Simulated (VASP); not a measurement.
Method: PBE GGA, VASP's PBE PAW potentials (set 64) (plane waves; VASP).

VASP input:

File KPOINTS:
```
K-points
0
G
1 1 1
```

**INCAR**
```
! general
SYSTEM    =BC62
PREC      =Normal
ENCUT     =400
LREAL     =Auto
LASPH     =.TRUE.
ISYM      =0
NELECT    =250.0

! electronic loop
EDIFF     =1E-6
NELM      =100
NELMIN    =4
ALGO      =Fast

! smearing
ISMEAR    =0
SIGMA     =0.05

! functional
GGA       =PE

! spin
ISPIN     =2
MAGMOM    =63*0.0317
NUPDOWN   =2

! output
LWAVE     =.TRUE.
LCHARG    =.FALSE.
LORBIT    =11

! other
LHYPERFINE=.TRUE.
```

File POSCAR:
```
BC62
1.0
  7.1465551589   0.0000000000   0.0000000000
  0.0000000000   7.1465551589   0.0000000000
  0.0000000000   0.0000000000   7.1465551589
C B
62 1
Cart
  3.5710145799   7.1448694266   7.1450221921
  4.4626008265   0.9070081046   0.9090110360
  5.3519654778   1.7961369503   0.0108096764
  6.2372551162   2.6792474282   0.9160760768
  5.3501387840   0.0156448484   1.8045750516
  6.2463912530   0.9048348536   2.6937529435
  7.1454603410   0.0061216827   0.0092776508
  0.8942959423   0.8910906602   0.8953963953
  1.7758443562   1.7864906652   7.1417149172
  2.6806813138   2.6680907087   0.8881866761
  3.5715934508   3.5752672783   0.0045959546
  4.4662428361   4.4497908622   0.9057510670
  5.3696978342   5.3710331202   0.0011825798
  6.2557381568   6.2525538447   0.8980898412
  1.7825532013   0.0015913613   1.7832569105
  2.6947540086   0.9012715726   2.6810893128
  3.4943137207   1.7389029443   1.7138643301
  5.4174053357   3.6416588665   1.7305236663
  6.2436916854   4.4463582881   2.6887426773
  3.5787447056   0.0119888658   3.5763469556
  4.4766353459   0.8953182313   4.4655668963
  5.4403915507   1.7317963155   3.6659731416
  6.2674309837   2.6649634069   4.4759639391
  5.3701685285   7.1451687879   5.3731026024
  6.2602683424   0.8893940037   6.2610019305
  0.0081458980   3.5851724681   7.1452726674
  0.8960215202   4.4599240557   0.8852781775
  1.7902254056   5.3637422518   7.1453027080
  2.6901237777   6.2511726250   0.8853931856
  7.1411428326   1.7970100121   1.8035443933
  0.9009148001   2.6730077931   2.6788129320
  1.7780293040   3.5821976902   1.7813195916
  2.6770192467   4.4679883657   2.6321399437
  3.5682657811   5.3717776769   1.7833042328
  4.4752209032   6.2487844893   2.6788338278
  0.0089537675   7.1443285567   3.5824179706
  0.9006549421   0.8786796337   4.4658571729
  1.7818408027   1.7814301281   3.5834009400
  2.6783987870   2.6260186112   4.4768673459
  4.5214951359   4.4670118669   4.4773132595
  5.3693330890   5.3706501277   3.5846769867
  6.2692817042   6.2492124171   4.4642657630
  1.7922183626   7.1454206333   5.3611249796
  2.6885937738   0.8789075638   6.2548605712
  3.5708695141   1.7805996104   5.3724155012
  4.4758064426   2.6729192708   6.2527777585
  5.3721844909   3.5811588155   5.3747793844
  6.2692656509   4.4596342822   6.2573236508
  0.0038308716   5.3699923680   1.7828758583
  0.8969656452   6.2479637160   2.6823934690
  7.1463980011   3.5728306125   3.5819635462
  0.9053895442   4.4561532309   4.4596811850
  1.7910880363   5.3622762968   3.5662176262
  2.6958359435   6.2443998976   4.4578203328
  0.0131521013   1.7856815058   5.3791648708
  0.8974084500   2.6738838085   6.2579805971
  1.7931983904   3.5690761132   5.3596040068
  2.6931496449   4.4570659060   6.2479993180
  3.5860517952   5.3618872083   5.3611181453
  4.4719879975   6.2475071948   6.2578789988
  0.0079912923   5.3626400693   5.3626710625
  0.9037349995   6.2457502864   6.2502967139
  3.5381503163   3.6168210962   3.6134827981
```

POTCAR, in this order: C B (PBE.64 set). Program: vasp_gam. Read from the step before: WAVECAR.

What VASP printed:

File OUTCAR:
```
 ion  position               nearest neighbor table
   1  0.500  1.000  1.000-  44 1.53  29 1.54  60 1.55   2 1.57
   2  0.624  0.127  0.127-  17 1.51   5 1.54   3 1.55   1 1.57
   3  0.749  0.251  0.002-  46 1.53   4 1.54   2 1.55  25 1.57
   4  0.873  0.375  0.128-  18 1.50  30 1.54   3 1.54  26 1.58
   5  0.749  0.002  0.253-  35 1.54   2 1.54   6 1.54  14 1.57
   6  0.874  0.127  0.377-  22 1.51   5 1.54  30 1.55  36 1.56
   7  1.000  0.001  0.001-  25 1.54   8 1.54  14 1.55  62 1.57
   8  0.125  0.125  0.125-  15 1.54   7 1.54   9 1.55  30 1.57
   9  0.248  0.250  0.999-  56 1.53   8 1.55  10 1.55  44 1.56
  10  0.375  0.373  0.124-  17 1.49   9 1.55  11 1.55  32 1.56
  11  0.500  0.500  0.001-  58 1.54  12 1.54  10 1.55  46 1.56
  12  0.625  0.623  0.127-  18 1.50  11 1.54  34 1.56  13 1.58
  13  0.751  0.752  0.000-  60 1.54  14 1.54  48 1.56  12 1.58
  14  0.875  0.875  0.126-  49 1.54  13 1.54   7 1.55   5 1.57
  15  0.249  0.000  0.250-   8 1.54  50 1.55  29 1.56  16 1.56
  16  0.377  0.126  0.375-  17 1.51  20 1.54  38 1.56  15 1.56
  17  0.489  0.243  0.240-  10 1.49  16 1.51   2 1.51
  18  0.758  0.510  0.242-  12 1.50  19 1.50   4 1.50
  19  0.874  0.622  0.376-  18 1.50  51 1.54  41 1.56  49 1.58
  20  0.501  0.002  0.500-  16 1.54  21 1.54  54 1.55  35 1.56
  21  0.626  0.125  0.625-  22 1.51  20 1.54  24 1.56  45 1.56
  22  0.761  0.242  0.513-  23 1.49  21 1.51   6 1.51
  23  0.877  0.373  0.626-  22 1.49  55 1.54  51 1.55  47 1.56
  24  0.751  1.000  0.752-  25 1.54  60 1.55  21 1.56  42 1.56
...
```

### OSZICAR
```
       N       E                     dE             d eps       ncg     rms          rms(c)
DAV:   1    -0.570381814663E+03   -0.57038E+03   -0.22025E-03   864   0.685E-02    0.135E-01
RMM:   2    -0.570381662098E+03    0.15256E-03   -0.14072E-03   693   0.663E-02    0.146E-01
RMM:   3    -0.570381604438E+03    0.57661E-04   -0.33935E-04   663   0.422E-02    0.399E-02
RMM:   4    -0.570381597748E+03    0.66900E-05   -0.56459E-05   704   0.151E-02    0.874E-03
RMM:   5    -0.570381600338E+03   -0.25902E-05   -0.13692E-05   668   0.806E-03    0.455E-03
RMM:   6    -0.570381600851E+03   -0.51299E-06   -0.22777E-06   484   0.313E-03
   1 F= -.57038160E+03 E0= -.57038142E+03  d E =-.359862E-03  mag=     2.0000
```

### OUTCAR
```
------------------------ aborting loop because EDIFF is reached ----------------------------------------
  FORCE on cell =-STRESS in cart. coord.  units (eV):
  Direction    XX          YY          ZZ          XY          YZ          ZX
  --------------------------------------------------------------------------------------
  Total      -14.2271387    -17.0251735    -13.7352396      3.0601723     -3.9377052      7.7492257
  in kB      -62.4507846    -74.7329075    -60.2915669     13.4327896    -17.2847672     34.0156396
  external PRESSURE =     -65.8250863 kB  Pullay stress =       0.0000000 kB
  volume of cell :      365.00
      direct lattice vectors                 reciprocal lattice vectors
     7.146555159  0.000000000  0.000000000     0.139927556  0.000000000  0.000000000
     0.000000000  7.146555159  0.000000000     0.000000000  0.139927556  0.000000000
     0.000000000  0.000000000  7.146555159     0.000000000  0.000000000  0.139927556
 POSITION                                       TOTAL-FORCE (eV/Angst)
 -----------------------------------------------------------------------------------
      3.57101      7.14487      7.14502        -0.003722     -0.001986     -0.007066
      4.46260      0.90701      0.90901        -0.000845      0.000838      0.000704
      5.35197      1.79614      0.01081        -0.005081      0.011019     -0.001095
      6.23726      2.67925      0.91608        -0.000153     -0.000017      0.006593
      5.35014      0.01564      1.80458        -0.000781     -0.001502     -0.002952
      6.24639      0.90483      2.69375         0.002342     -0.002755     -0.008703
      7.14546      0.00612      0.00928        -0.003694     -0.001558     -0.009345
      0.89430      0.89109      0.89540        -0.008371     -0.006490     -0.003621
      1.77584      1.78649      7.14171        -0.004997     -0.002056     -0.000990
      2.68068      2.66809      0.88819        -0.002093     -0.000558     -0.008415
      3.57159      3.57527      0.00460         0.000769     -0.016598      0.001405
      4.46624      4.44979      0.90575        -0.004396      0.000540      0.015249
      5.36970      5.37103      0.00118         0.005986     -0.010328      0.001086
      6.25574      6.25255      0.89809        -0.003785      0.008657      0.004599
      1.78255      0.00159      1.78326         0.002163     -0.011014     -0.003767
      2.69475      0.90127      2.68109        -0.020580     -0.004068     -0.008315
      3.49431      1.73890      1.71386        -0.009544     -0.013155      0.003862
      5.41741      3.64166      1.73052         0.008695     -0.010472      0.008609
      6.24369      4.44636      2.68874         0.007589      0.013490      0.003243
      3.57874      0.01199      3.57635         0.005541     -0.008126     -0.002184
      4.47664      0.89532      4.46557        -0.009380      0.019260     -0.014091
      5.44039      1.73180      3.66597        -0.001368      0.019822     -0.012306
      6.26743      2.66496      4.47596        -0.009182      0.001942      0.000905
      5.37017      7.14517      5.37310        -0.000037     -0.001799     -0.006164
      6.26027      0.88939      6.26100        -0.003556      0.001919      0.003650
      0.00815      3.58517      7.14527        -0.002355     -0.011939     -0.002839
      0.89602      4.45992      0.88528         0.003258      0.002202      0.003701
      1.79023      5.36374      7.14530         0.009958     -0.013495      0.012981
      2.69012      6.25117      0.88539        -0.003911      0.004420      0.002352
      7.14114      1.79701      1.80354         0.013210     -0.001734     -0.002783
      0.90091      2.67301      2.67881        -0.004822     -0.000164     -0.001811
      1.77803      3.58220      1.78132         0.004334      0.002253      0.002339
      2.67702      4.46799      2.63214        -0.010252     -0.003638      0.004553
      3.56827      5.37178      1.78330         0.010392     -0.004522      0.004786
      4.47522      6.24878      2.67883        -0.005785      0.002010      0.001565
      0.00895      7.14433      3.58242        -0.001755      0.001808     -0.004616
      0.90065      0.87868      4.46586        -0.013650      0.004854     -0.000406
      1.78184      1.78143      3.58340         0.005912     -0.001454      0.000181
      2.67840      2.62602      4.47687         0.000717      0.009984     -0.012044
      4.52150      4.46701      4.47731        -0.008780      0.003893     -0.007288
      5.36933      5.37065      3.58468         0.007643     -0.008582      0.004770
      6.26928      6.24921      4.46427        -0.009092      0.016285     -0.003784
      1.79222      7.14542      5.36112         0.017647      0.002257      0.003220
      2.68859      0.87891      6.25486        -0.001445      0.003683     -0.003671
      3.57087      1.78060      5.37242        -0.002851      0.000455      0.008603
      4.47581      2.67292      6.25278        -0.002579     -0.006893      0.003619
      5.37218      3.58116      5.37478         0.015692      0.005497      0.011600
      6.26927      4.45963      6.25732        -0.010284      0.003358      0.000669
      0.00383      5.36999      1.78288         0.011607     -0.006006      0.002058
      0.89697      6.24796      2.68239        -0.006295      0.005044      0.000907
      7.14640      3.57283      3.58196         0.015475      0.004936     -0.003651
      0.90539      4.45615      4.45968        -0.003968      0.008438      0.002052
      1.79109      5.36228      3.56622         0.010470     -0.007985      0.008356
      2.69584      6.24440      4.45782        -0.010751      0.009175      0.000467
      0.01315      1.78568      5.37916         0.003047      0.005076     -0.005988
      0.89741      2.67388      6.25798         0.002943     -0.005776     -0.001423
      1.79320      3.56908      5.35960         0.006451      0.006867      0.010272
      2.69315      4.45707      6.24800         0.001797      0.006963      0.000398
      3.58605      5.36189      5.36112         0.000073     -0.005230      0.008383
      4.47199      6.24751      6.25788        -0.000033      0.004761      0.000410
      0.00799      5.36264      5.36267        -0.005016     -0.007818     -0.008446
      0.90373      6.24575      6.25030         0.002761      0.003672      0.004358
      3.53815      3.61682      3.61348         0.018719     -0.017662     -0.004745
 -----------------------------------------------------------------------------------
    total drift:                               -0.010486      0.029617      0.019572
  FREE ENERGIE OF THE ION-ELECTRON SYSTEM (eV)
  ---------------------------------------------------
  free  energy   TOTEN  =      -570.3816008507 eV

  energy  without entropy=     -570.3812409885  energy(sigma->0) =     -570.38142092

 total charge

# of ion       s       p       d       tot
------------------------------------------
    1        0.832   1.743   0.000   2.575
    2        0.827   1.748   0.000   2.575
    3        0.828   1.743   0.000   2.571
    4        0.828   1.745   0.000   2.573
    5        0.826   1.742   0.000   2.568
    6        0.827   1.748   0.000   2.575
    7        0.828   1.743   0.000   2.572
    8        0.826   1.748   0.000   2.574
    9        0.831   1.742   0.000   2.573
   10        0.830   1.756   0.000   2.586
   11        0.828   1.740   0.000   2.568
   12        0.829   1.743   0.000   2.572
   13        0.830   1.727   0.000   2.558
   14        0.826   1.746   0.000   2.572
   15        0.830   1.728   0.000   2.558
   16        0.829   1.739   0.000   2.568
   17        0.847   1.692   0.000   2.539
   18        0.854   1.654   0.000   2.508
   19        0.829   1.739   0.000   2.569
   20        0.827   1.742   0.000   2.569
   21        0.829   1.743   0.000   2.572
...
```
(Selected blocks of OUTCAR.)

**OUTCAR**
```
 val. band max:       10.7367869245   @ k =   0.0000   0.0000   0.0000

 cond. band min:       9.2977279522   @ k =   0.0000   0.0000   0.0000


 Fermi energy:        10.8412102676

 spin component 1

 k-point     1 :       0.0000    0.0000    0.0000
  band No.  band energies     occupation
      1     -11.9572      1.00000
      2      -9.8201      1.00000
      3      -9.8122      1.00000
      4      -9.7783      1.00000
      5      -9.7624      1.00000
      6      -9.6076      1.00000
      7      -9.2823      1.00000
      8      -7.7127      1.00000
      9      -7.6893      1.00000
     10      -7.6349      1.00000
     11      -7.6244      1.00000
     12      -7.6226      1.00000
     13      -7.5977      1.00000
     14      -7.5939      1.00000
     15      -7.5304      1.00000
     16      -7.4534      1.00000
     17      -7.4265      1.00000
     18      -7.2169      1.00000
     19      -6.8143      1.00000
     20      -6.2807      1.00000
     21      -6.2577      1.00000
     22      -6.1130      1.00000
     23      -5.0524      1.00000
     24      -3.9288      1.00000
     25      -3.8487      1.00000
     26      -3.8160      1.00000
     27      -3.8068      1.00000
     28      -3.3615      1.00000
     29      -3.3264      1.00000
     30      -3.2900      1.00000
     31      -3.2706      1.00000
     32      -3.2584      1.00000
     33      -3.1411      1.00000
     34      -2.7155      1.00000
     35      -2.6597      1.00000
     36      -2.6582      1.00000
     37      -2.5875      1.00000
     38      -2.5787      1.00000
     39      -2.5715      1.00000
     40      -2.4888      1.00000
     41      -2.4807      1.00000
     42      -2.4319      1.00000
     43      -2.3844      1.00000
     44      -1.2845      1.00000
     45      -0.1993      1.00000
     46       0.5315      1.00000
     47       0.5720      1.00000
     48       0.5828      1.00000
     49       0.6465      1.00000
...
```

At this cut-off the stress carries a Pulay error, which pulls relaxed volumes low. The cell is charged, with a uniform compensating background.  The supercell is sampled at Γ alone, which is coarse: total energies, pressure and levels can be off, energies of defects by several tenths of an eV.

The cell is a supercell with a defect, built from C (diamond): B_C-vac_C, charge +1. NUPDOWN holds the moment at 2 μB, a high-spin state that need not be the ground state: the lowest empty spin-down level (9.30 eV) lies below the highest filled spin-up level (10.74 eV). The two band edges printed therefore belong to different spins and give no band gap.
